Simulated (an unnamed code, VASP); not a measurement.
## HfTeSe in two plane-wave programs

One calculation is typed for both programs; each brings its own data sets. How far apart do they land? The cell is taken from a series of runs on this material, whose earlier steps may have relaxed, scaled, displaced or heated it; both programs get it as it stands.

Program: the unnamed code. Level of theory: plane waves, with VASP 6.6.1 beside it; PBEsol. Results are calculated unless marked as measured.

## (1) The structure

The cell holds 3 atoms: 1 Hf, 1 Se and 1 Te. Cell: a = 3.906 Å, b = 3.821 Å, c = 30.000 Å, α = 90.0°, β = 90.0°, γ = 120.7°. Vacuum lies along c.

Structure file:

```xyz
3
Lattice="3.9065 0.0000 0.0000 -1.9532 3.2846 0.0000 0.0000 0.0000 30.0000" Properties=species:S:1:pos:R:3
Hf    1.9532    3.2815   10.0949
Se    0.0000    2.2087   11.5475
Te    1.9532    1.0790    8.2576
```

## (2) VASP: zone-centre phonons, PBEsol

Second derivatives magnify differences that forces hide, and they need a tight electronic threshold.

Lines of VASP's logs that name or quote its potential files are left out.

Input file INCAR:

```
SYSTEM = HfTeSe
PREC = Accurate
ENCUT = 500
EDIFF = 1E-08
NELM = 120
ISMEAR = 1
SIGMA = 0.2
LREAL = .FALSE.
ALGO = Normal
GGA = PS
NBANDS = 17
LASPH = .TRUE.
LORBIT = 11
LWAVE = .FALSE.
LCHARG = .FALSE.
ISIF = 2
IBRION = 8
GGA_COMPAT = .FALSE.
NELMDL = -8
KPAR = 2
```

Input file POSCAR:

```
HfTeSe
1.0
    3.9064760388      0.0000000000      0.0000000000
   -1.9532380194      3.2845703776      0.0000000000
    0.0000000000      0.0000000000     30.0000000000
Hf Se Te
1 1 1
Direct
    0.9995258588      0.9990517175      0.3364955528
    0.3362246694      0.6724493387      0.3849174659
    0.6642494720      0.3284989438      0.2752536478
```

Input file KPOINTS:

```
Automatic mesh
0
Gamma
12 12 1
0 0 0
```

Potentials, in the order of the species: Hf_pv, Se and Te (PBE family, release 64).

Launch:

```bash
$ mpirun -np 2 vasp_std
```

Numbers of over 12 decimals in the logs are rounded to 6 here.

Output:

```text
[banner, memory and clock lines left out]
running    2 mpi-ranks, on    1 nodes
 distrk:  each k-point on    1 cores,    2 groups
 distr:  one band on    1 cores,    1 groups

 POSCAR found type information on POSCAR HfSeTe
 POSCAR found :  3 types and       3 ions
|                                                                             |
|               ----> ADVICE to this user running VASP <----                  |
|                                                                             |
|     You enforced a specific xc type in the INCAR file but a different       |
|     [... a line on the potential file left out ...]
|     I HOPE YOU KNOW WHAT YOU ARE DOING!                                     |
|                                                                             |

 LDA part: xc-table for (Slater+PW92), standard interpolation
 POSCAR, INCAR and KPOINTS ok, starting setup
 FFT: planning ... GRIDC
 FFT: planning ... GRID_SOFT
 FFT: planning ... GRID
 WAVECAR not read
 entering main loop
       N       E                     dE             d eps       ncg     rms          rms(c)
DAV:   1     0.101927107702E+03    0.10193E+03   -0.86060E+03  1814   0.866E+02
DAV:   2    -0.100257837692E+02   -0.11195E+03   -0.10893E+03  1971   0.154E+02
DAV:   3    -0.219395672086E+02   -0.11914E+02   -0.11868E+02  2163   0.500E+01
DAV:   4    -0.221673791194E+02   -0.22781E+00   -0.22754E+00  2321   0.823E+00
DAV:   5    -0.221696192988E+02   -0.22402E-02   -0.22396E-02  2243   0.716E-01
DAV:   6    -0.221696693259E+02   -0.50027E-04   -0.50025E-04  2339   0.878E-02
DAV:   7    -0.221696699830E+02   -0.65711E-06   -0.65733E-06  2236   0.977E-03
DAV:   8    -0.221696700003E+02   -0.17303E-07   -0.17024E-07  2355   0.131E-03    0.449E+01
DAV:   9    -0.211115518943E+02    0.10581E+01   -0.32936E+00  1639   0.801E+00    0.321E+01
DAV:  10    -0.210509008956E+02    0.60651E-01   -0.16485E+00  1892   0.680E+00    0.909E+00
DAV:  11    -0.209875462542E+02    0.63355E-01   -0.30972E-01  1875   0.295E+00    0.138E+00
DAV:  12    -0.209849108541E+02    0.26354E-02   -0.37134E-02  1991   0.998E-01    0.492E-01
DAV:  13    -0.209845791202E+02    0.33173E-03   -0.30294E-03  1945   0.303E-01    0.167E-01
DAV:  14    -0.209844108080E+02    0.16831E-03   -0.36993E-04  2068   0.956E-02    0.108E-01
[...]
DAV:  24    -0.209850830695E+02   -0.90939E-05   -0.33288E-07  1770   0.132E-03    0.744E-04
DAV:  25    -0.209850858277E+02   -0.27582E-05   -0.40568E-08  1756   0.502E-04    0.215E-04
DAV:  26    -0.209850870636E+02   -0.12359E-05   -0.12806E-08  1609   0.281E-04    0.161E-04
DAV:  27    -0.209850880265E+02   -0.96288E-06   -0.16493E-08  1472   0.297E-04    0.139E-04
DAV:  28    -0.209850881277E+02   -0.10128E-06    0.17182E-10  1759   0.845E-05    0.111E-04
DAV:  29    -0.209850881685E+02   -0.40796E-07    0.65693E-10  1466   0.429E-05    0.707E-05
DAV:  30    -0.209850881986E+02   -0.30025E-07    0.65706E-10  1406   0.398E-05    0.187E-05
DAV:  31    -0.209850882006E+02   -0.19945E-08    0.79797E-10  1188   0.131E-05
   1 F= -.20985088E+02 E0= -.20984779E+02  d E =-.926482E-03
 Linear response reoptimize wavefunctions to high precision
DAV:   1    -0.209850882032E+02   -0.26384E-08    0.80558E-10  1335   0.849E-06
DAV:   2    -0.209850882032E+02    0.24556E-10    0.80460E-10   944   0.299E-06
 Linear response DOF=           9
 Linear response progress:
  Degree of freedom:   1/  9
       N       E                     dE             d eps       ncg     rms          rms(c)
RMM:   1    -0.217400140034E+00   -0.21740E+00    0.44317E+00  2674   0.131E+01
RMM:   2    -0.224603946587E+00   -0.72038E-02   -0.41038E-02  3830   0.129E+00    0.519E-01
RMM:   3    -0.224255148541E+00    0.34880E-03   -0.22081E-03  5480   0.222E-01    0.180E-01
RMM:   4    -0.223926373925E+00    0.32877E-03   -0.20380E-04  5443   0.715E-02    0.136E-01
RMM:   5    -0.223575369313E+00    0.35100E-03   -0.44827E-05  5237   0.424E-02    0.927E-03
RMM:   6    -0.223554703921E+00    0.20665E-04   -0.24543E-06  5746   0.116E-02    0.643E-03
[...]
RMM:  17    -0.269423595364E+00   -0.73983E-08    0.14723E-08  3098   0.109E-04    0.683E-05
 first order change of Fermi-energy   0.15655E+01
 force on displaced ion       1 direction 3 :  -0.000  -0.525 -13.919
 Linear response progress:
  Degree of freedom:   4/  9
       N       E                     dE             d eps       ncg     rms          rms(c)
RMM:   1    -0.804818795348E-01   -0.80482E-01    0.93126E-02  6278   0.142E+00
RMM:   2    -0.810930128679E-01   -0.61113E-03   -0.28036E-03  4475   0.251E-01    0.391E-01
RMM:   3    -0.812843098003E-01   -0.19130E-03   -0.41573E-04  4476   0.980E-02    0.251E-01
RMM:   4    -0.817958563554E-01   -0.51155E-03   -0.28097E-04  4326   0.810E-02    0.313E-02
RMM:   5    -0.816366958726E-01    0.15916E-03   -0.25875E-05  4377   0.244E-02    0.185E-02
RMM:   6    -0.816239950926E-01    0.12701E-04   -0.35029E-06  4914   0.829E-03    0.658E-03
RMM:   7    -0.816398170122E-01   -0.15822E-04   -0.61062E-07  4413   0.374E-03    0.229E-03
RMM:   8    -0.816349336060E-01    0.48834E-05   -0.86289E-08  4820   0.121E-03    0.145E-03
RMM:   9    -0.816355366645E-01   -0.60306E-06   -0.17825E-09  5008   0.370E-04    0.981E-04
RMM:  10    -0.816343814244E-01    0.11552E-05    0.72703E-09  4242   0.312E-04    0.506E-04
[...]
Degree of freedom:   6/  9
       N       E                     dE             d eps       ncg     rms          rms(c)
RMM:   1    -0.114933681954E+00   -0.11493E+00    0.94181E-02  3624   0.138E+00
RMM:   2    -0.114983192940E+00   -0.49511E-04   -0.20715E-03  2619   0.211E-01    0.374E-01
RMM:   3    -0.114852215757E+00    0.13098E-03   -0.45734E-04  2662   0.930E-02    0.236E-01
RMM:   4    -0.114956701168E+00   -0.10449E-03   -0.14404E-04  2651   0.479E-02    0.226E-02
RMM:   5    -0.114919926925E+00    0.36774E-04   -0.98519E-06  2542   0.133E-02    0.133E-02
RMM:   6    -0.114899259770E+00    0.20667E-04   -0.92862E-07  2684   0.468E-03    0.771E-03
RMM:   7    -0.114889125544E+00    0.10134E-04   -0.38964E-07  2730   0.249E-03    0.131E-03
RMM:   8    -0.114894563579E+00   -0.54380E-05   -0.31487E-08  2602   0.994E-04    0.120E-03
RMM:   9    -0.114895449272E+00   -0.88569E-06   -0.49700E-08  2647   0.660E-04    0.268E-04
RMM:  10    -0.114893816994E+00    0.16323E-05   -0.41992E-09  2531   0.293E-04    0.201E-04
RMM:  11    -0.114893434790E+00    0.38220E-06   -0.11812E-08  2756   0.280E-04    0.156E-04
RMM:  12    -0.114893585005E+00   -0.15021E-06   -0.15499E-09  2669   0.785E-05    0.121E-04
RMM:  13    -0.114893709268E+00   -0.12426E-06    0.82804E-09  2851   0.138E-04    0.412E-05
RMM:  14    -0.114893692125E+00    0.17142E-07    0.16829E-08  2811   0.507E-05    0.422E-05
RMM:  15    -0.114893699223E+00   -0.70980E-08    0.15875E-08  2832   0.526E-05    0.139E-05
 first order change of Fermi-energy  -0.96382E+00
 force on displaced ion       2 direction 3 :   0.000  -0.233  -7.905
 Linear response progress:
  Degree of freedom:   7/  9
       N       E                     dE             d eps       ncg     rms          rms(c)
RMM:   1    -0.421932166158E-01   -0.42193E-01    0.38048E-02  6201   0.916E-01
RMM:   2    -0.432325651081E-01   -0.10393E-02   -0.18717E-03  4702   0.206E-01    0.252E-01
RMM:   3    -0.433299660357E-01   -0.97401E-04   -0.21542E-04  4419   0.738E-02    0.159E-01
RMM:   4    -0.435420998778E-01   -0.21213E-03   -0.83351E-05  4368   0.483E-02    0.106E-02
RMM:   5    -0.435155294702E-01    0.26570E-04   -0.49766E-06  4617   0.121E-02    0.660E-03
RMM:   6    -0.435022357824E-01    0.13294E-04   -0.83623E-07  4571   0.499E-03    0.230E-03
RMM:   7    -0.435032206058E-01   -0.98482E-06   -0.60206E-08  4856   0.147E-03    0.171E-03
RMM:   8    -0.435014684318E-01    0.17522E-05    0.23184E-08  4580   0.563E-04    0.607E-04
RMM:   9    -0.435017235839E-01   -0.25515E-06   -0.79167E-08  4948   0.198E-04    0.278E-04
RMM:  10    -0.435017739354E-01   -0.50351E-07   -0.52075E-10  4866   0.761E-05    0.838E-05
RMM:  11    -0.435017440881E-01    0.29847E-07    0.30593E-08  4896   0.257E-05    0.193E-05
RMM:  12    -0.435017239159E-01    0.20172E-07    0.54442E-09  4865   0.118E-05    0.818E-06
RMM:  13    -0.435017170895E-01    0.68264E-08   -0.40014E-09  4775   0.831E-06    0.148E-06
 first order change of Fermi-energy  -0.80833E-03
 force on displaced ion       3 direction 1 :  -2.846  -0.001   0.000
 Linear response progress:
  Degree of freedom:   8/  9
       N       E                     dE             d eps       ncg     rms          rms(c)
RMM:   1    -0.416246788216E-01   -0.41625E-01    0.35977E-02  3584   0.912E-01
RMM:   2    -0.426559702654E-01   -0.10313E-02   -0.17930E-03  2724   0.201E-01    0.252E-01
RMM:   3    -0.427489527851E-01   -0.92983E-04   -0.19562E-04  2542   0.708E-02    0.157E-01
RMM:   4    -0.429537245782E-01   -0.20477E-03   -0.80586E-05  2522   0.472E-02    0.106E-02
RMM:   5    -0.429274052422E-01    0.26319E-04   -0.48521E-06  2678   0.120E-02    0.642E-03
RMM:   6    -0.429150361495E-01    0.12369E-04   -0.78956E-07  2638   0.484E-03    0.257E-03
RMM:   7    -0.429155297370E-01   -0.49359E-06   -0.95650E-08  2810   0.137E-03    0.173E-03
RMM:   8    -0.429143152613E-01    0.12145E-05   -0.98845E-09  2710   0.580E-04    0.589E-04
RMM:   9    -0.429142587233E-01    0.56538E-07   -0.12888E-08  2834   0.190E-04    0.228E-04
RMM:  10    -0.429145504975E-01   -0.29177E-06    0.41620E-10  2681   0.103E-04    0.892E-05
RMM:  11    -0.429145196384E-01    0.30859E-07    0.42899E-08  2825   0.354E-05    0.231E-05
RMM:  12    -0.429145031335E-01    0.16505E-07    0.16219E-08  2815   0.186E-05    0.132E-05
RMM:  13    -0.429144835906E-01    0.19543E-07   -0.48893E-09  2606   0.161E-05    0.104E-05
RMM:  14    -0.429144930352E-01   -0.94446E-08   -0.20530E-09  2518   0.912E-06    0.478E-06
 first order change of Fermi-energy   0.53694E-01
 force on displaced ion       3 direction 2 :  -0.000  -2.870  -0.232
 Linear response progress:
  Degree of freedom:   9/  9
       N       E                     dE             d eps       ncg     rms          rms(c)
RMM:   1    -0.785362196758E-01   -0.78536E-01    0.58260E-02  3541   0.964E-01
RMM:   2    -0.788771783159E-01   -0.34096E-03   -0.24233E-03  2772   0.238E-01    0.475E-01
RMM:   3    -0.787865581136E-01    0.90620E-04   -0.28872E-04  2521   0.852E-02    0.287E-01
RMM:   4    -0.788540161686E-01   -0.67458E-04   -0.97345E-05  2503   0.441E-02    0.500E-02
RMM:   5    -0.788383143714E-01    0.15702E-04   -0.14993E-05  2547   0.186E-02    0.131E-02
RMM:   6    -0.788275242248E-01    0.10790E-04   -0.14524E-06  2594   0.595E-03    0.752E-03
RMM:   7    -0.788206750988E-01    0.68491E-05   -0.48579E-07  2710   0.301E-03    0.296E-03
RMM:   8    -0.788253085396E-01   -0.46334E-05   -0.87961E-08  2618   0.127E-03    0.216E-03
RMM:   9    -0.788263687076E-01   -0.10602E-05   -0.55967E-09  2818   0.454E-04    0.140E-03
RMM:  10    -0.788267470047E-01   -0.37830E-06   -0.23127E-08  2615   0.373E-04    0.389E-04
RMM:  11    -0.788278903277E-01   -0.11433E-05   -0.16508E-08  2568   0.220E-04    0.168E-04
RMM:  12    -0.788285003308E-01   -0.61000E-06   -0.18875E-08  2747   0.193E-04    0.192E-04
RMM:  13    -0.788292746660E-01   -0.77434E-06   -0.14916E-08  2865   0.269E-04    0.598E-05
RMM:  14    -0.788293779477E-01   -0.10328E-06    0.65168E-09  2845   0.709E-05    0.355E-05
RMM:  15    -0.788294491234E-01   -0.71176E-07    0.13385E-08  2884   0.713E-05    0.214E-05
RMM:  16    -0.788294283275E-01    0.20796E-07    0.19932E-08  2860   0.391E-05    0.336E-05
RMM:  17    -0.788294169794E-01    0.11348E-07    0.19861E-08  2799   0.347E-05    0.113E-05
RMM:  18    -0.788294157628E-01    0.12166E-08    0.21775E-08  2671   0.184E-05    0.248E-06
 first order change of Fermi-energy  -0.60263E+00
 force on displaced ion       3 direction 3 :  -0.000  -0.243  -8.547
 Linear response finished
```

Parts of OUTCAR (step 2):

```text
ion  position               nearest neighbor table
   1  1.000  0.999  0.336-   2 2.65   2 2.66   2 2.66   3 2.87   3 2.89   3 2.89
   2  0.336  0.672  0.385-   1 2.65   1 2.66   1 2.66
   3  0.664  0.328  0.275-   1 2.87   1 2.89   1 2.89

  LATTYP: Found a base centered orthorhombic cell.
 ALAT       =     3.9064760388
 B/A-ratio  =     1.6816027258
 C/A-ratio  =     7.6795556154

 Subroutine GETGRP returns: Found  2 space group operations
 (whereof  2 operations were pure point group operations)

The static configuration has the point symmetry C_1h.

 Found     43 irreducible k-points:

   k-points           NKPTS =     43   k-points in BZ     NKDIM =     43   number of bands    NBANDS=     17

   dimension x,y,z NGX =    28 NGY =   28 NGZ =  224
   dimension x,y,z NGXF=    56 NGYF=   56 NGZF=  448

   ENCUT  =  500.0 eV  36.75 Ry    6.06 a.u.   7.12  6.97 54.70*2*pi/ulx,y,z

   NELECT =      22.0000    total number of electrons

 k-points in reciprocal lattice and weights: Automatic mesh
   0.00000000  0.00000000  0.00000000       0.007
   0.08333333  0.00000000  0.00000000       0.028
   0.16666667  0.00000000  0.00000000       0.028
   0.25000000 -0.00000000  0.00000000       0.028
   0.33333333  0.00000000  0.00000000       0.028
   0.41666667 -0.00000000  0.00000000       0.028
   0.50000000 -0.00000000  0.00000000       0.014
   0.00000000  0.08333333  0.00000000       0.014
   0.08333333  0.08333333  0.00000000       0.028
[...]
0.16666667  0.41666667  0.00000000       0.014
   0.00000000  0.50000000  0.00000000       0.007

 average (electrostatic) potential at core
       1 -45.9430       2 -60.9481       3 -96.5025

  Total       -1.3125562     -0.2689692     -0.0738126      0.0000000     -0.0013000      0.0000000
  in kB       -5.4631549     -1.1195102     -0.3072248      0.0000000     -0.0054110      0.0000000
  external PRESSURE =      -2.2966300 kB  Pullay stress =       0.0000000 kB

  energy-cutoff  :      500.00
  volume of cell :      384.93
      direct lattice vectors                 reciprocal lattice vectors
     3.906476039  0.000000000  0.000000000     0.255985187  0.152226910  0.000000000
    -1.953238019  3.284570378  0.000000000     0.000000000  0.304453820  0.000000000
     0.000000000  0.000000000 30.000000000     0.000000000  0.000000000  0.033333333

 POSITION                                       TOTAL-FORCE (eV/Angst)
 -----------------------------------------------------------------------------------
      1.95324      3.28146     10.09487         0.000000      0.000040      0.015958
      0.00000      2.20871     11.54752         0.000000     -0.000275     -0.029174
      1.95324      1.07898      8.25761         0.000000      0.000235      0.013216
 -----------------------------------------------------------------------------------
    total drift:                               -0.000000     -0.000227      0.000057

 Eigenvectors and eigenvalues of the dynamical matrix
 ----------------------------------------------------

   1 f  =    6.110400 THz    38.392776 2PiTHz  203.821008 cm-1    25.270573 meV
             X         Y         Z           dx          dy          dz
      1.953238  3.281456 10.094867    -0.000000   -0.038605   -0.686662
      0.000000  2.208707 11.547524    -0.000000    0.045124    0.663743
      1.953238  1.078978  8.257609     0.000000    0.010361    0.290355

   2 f  =    4.761071 THz    29.914692 2PiTHz  158.812235 cm-1    19.690199 meV
             X         Y         Z           dx          dy          dz
      1.953238  3.281456 10.094867     0.000000    0.000475    0.251991
      0.000000  2.208707 11.547524    -0.000000    0.045712    0.592065
      1.953238  1.078978  8.257609     0.000000   -0.036116   -0.763260

   3 f  =    4.175230 THz    26.233745 2PiTHz  139.270689 cm-1    17.267357 meV
             X         Y         Z           dx          dy          dz
      1.953238  3.281456 10.094867     0.000000   -0.366488    0.022878
      0.000000  2.208707 11.547524    -0.000000    0.888885   -0.064153
      1.953238  1.078978  8.257609     0.000000   -0.265304    0.023351

   4 f  =    4.166730 THz    26.180336 2PiTHz  138.987146 cm-1    17.232202 meV
             X         Y         Z           dx          dy          dz
      1.953238  3.281456 10.094867     0.373724    0.000000   -0.000000
      0.000000  2.208707 11.547524    -0.890818   -0.000000    0.000000
      1.953238  1.078978  8.257609     0.258405    0.000000    0.000000

   5 f  =    2.670602 THz    16.779885 2PiTHz   89.081680 cm-1    11.044716 meV
             X         Y         Z           dx          dy          dz
      1.953238  3.281456 10.094867     0.629755    0.000000   -0.000000
      0.000000  2.208707 11.547524     0.039158    0.000000    0.000000
      1.953238  1.078978  8.257609    -0.775806   -0.000000    0.000000

   6 f  =    2.662986 THz    16.732037 2PiTHz   88.827665 cm-1    11.013222 meV
             X         Y         Z           dx          dy          dz
      1.953238  3.281456 10.094867    -0.000000    0.632401   -0.028801
      0.000000  2.208707 11.547524    -0.000000    0.030200    0.003133
      1.953238  1.078978  8.257609     0.000000   -0.772861    0.031695

   7 f/i=    0.000864 THz     0.005426 2PiTHz    0.028804 cm-1     0.003571 meV
             X         Y         Z           dx          dy          dz
      1.953238  3.281456 10.094867     0.680984   -0.000000    0.000000
      0.000000  2.208707 11.547524     0.452669   -0.000000    0.000000
      1.953238  1.078978  8.257609     0.575631   -0.000000    0.000000

   8 f/i=    0.001580 THz     0.009925 2PiTHz    0.052689 cm-1     0.006533 meV
             X         Y         Z           dx          dy          dz
      1.953238  3.281456 10.094867     0.000000    0.330810   -0.595298
      0.000000  2.208707 11.547524     0.000000    0.219714   -0.395719
      1.953238  1.078978  8.257609     0.000000    0.279212   -0.503347

   9 f/i=    0.002700 THz     0.016967 2PiTHz    0.090077 cm-1     0.011168 meV
             X         Y         Z           dx          dy          dz
      1.953238  3.281456 10.094867    -0.000000   -0.595676   -0.330549
      0.000000  2.208707 11.547524    -0.000000   -0.395692   -0.219512
      1.953238  1.078978  8.257609    -0.000000   -0.502921   -0.279680

 ELASTIC MODULI CONTR FROM IONIC RELAXATION (kBar)
 Direction    XX          YY          ZZ          XY          YZ          ZX
 --------------------------------------------------------------------------------
 XX         -84.5488    -53.0311   -120.3861     -0.0000     40.7078      0.0000
 YY         -53.0311    -93.7008   -125.9009      0.0000    -51.0705     -0.0000
 ZZ        -120.3861   -125.9009   -217.6913      0.0000     -4.9917     -0.0000
 XY          -0.0000      0.0000      0.0000    -16.8013      0.0000     42.5814
 YZ          40.7078    -51.0705     -4.9917      0.0000   -125.0864     -0.0000
 ZX           0.0000     -0.0000     -0.0000     42.5814     -0.0000   -108.5446
 --------------------------------------------------------------------------------
```

(Continued in part 2 of 2.)

[Lines on the potential files, build, host, timing and source positions are cut from VASP's logs without a mark.]

[Logs are printed without paths, hosts, clocks, repeated set-up lines and the standing remarks that a program may print on its own settings, such as how far it seeks lower states.]

[Hosts, paths, dates, database ids (printed as entryN), source tags and the programs' standing remarks are cut or masked in the printed files.]

[VASP runs that did not converge can be left out without a line of their own.]
